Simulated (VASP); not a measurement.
VASP runs on TaC (rock salt) share one base input (PBE GGA, plane waves, VASP's PBE PAW potentials (set 64)) and change the settings named in each case.

**INCAR**
```
GGA=PE
LCHARG=.FALSE.
ISMEAR=1   ! Methfessel-Paxton
SIGMA=0.1   ! width (eV)
ISIF=2   ! forces and stress, cell fixed
PREC=Accurate
LMAXMIX=6   ! l cut-off of mixed one-centre charges
ALGO=Normal
ENCUT=520   ! plane-wave cut-off (eV)
SYSTEM=TaC
LREAL=.FALSE.   ! projection in real space or not
EDIFF=1E-6   ! SCF stop (eV)
LASPH=.TRUE.   ! aspherical one-centre terms
LWAVE=.FALSE.
NELM=100   ! most electronic steps
```

**POSCAR**
```
TaC
3.216770
  0.0000000000   0.7071068183   0.7071068183
  0.7071068183   0.0000000000   0.7071068183
  0.7071068183   0.7071068183   0.0000000000
Ta C
1 1
Cartesian
  0.0000000000   0.0000000000   0.0000000000
  0.7071068183   0.7071068183   0.7071068183
```

**KPOINTS**
```
Automatic mesh
0
Gamma
12 12 12
0 0 0
```

POTCAR, in this order: Ta_pv C (PBE.64 set). Program: vasp_std.

| change | E(σ→0) (eV/atom) | pressure (GPa) | −TS (eV) | irreducible k-points |
|---|---|---|---|---|
| base run | -11.0753 | -13.74 | -0.0010 | 72 |
| KPOINTS 1×1×1 Γ-centred mesh | -1.0601 | 90.87 | -0.1632 | 1 |
| KPOINTS 3×3×3 Γ-centred mesh | -10.8600 | -10.20 | -0.0122 | 4 |
| KPOINTS 6×6×6 Γ-centred mesh | -11.0722 | -13.90 | -0.0023 | 16 |
| KPOINTS 14×14×14 Γ-centred mesh | -11.0746 | -13.75 | -0.0006 | 104 |
| KPOINTS 15×15×15 Γ-centred mesh | -11.0745 | -13.73 | -0.0011 | 120 |
| KPOINTS 18×18×18 Γ-centred mesh | -11.0750 | -13.74 | -0.0009 | 195 |

Unless said otherwise, spin-orbit coupling is left out, though it shifts the bands of the heavy elements here.

Left out are runs that ran out of time, are held back, or changed the cell or the kind of run, fixed moments of cells without a moment, rows past the twelfth, gaps on odd meshes, pressures of charged cells and columns that move by less than the noise.

The compound is TaC in the rock salt structure. The cell was not relaxed at this level. The electron count is odd and the run is not spin-polarised, which forces a metal.
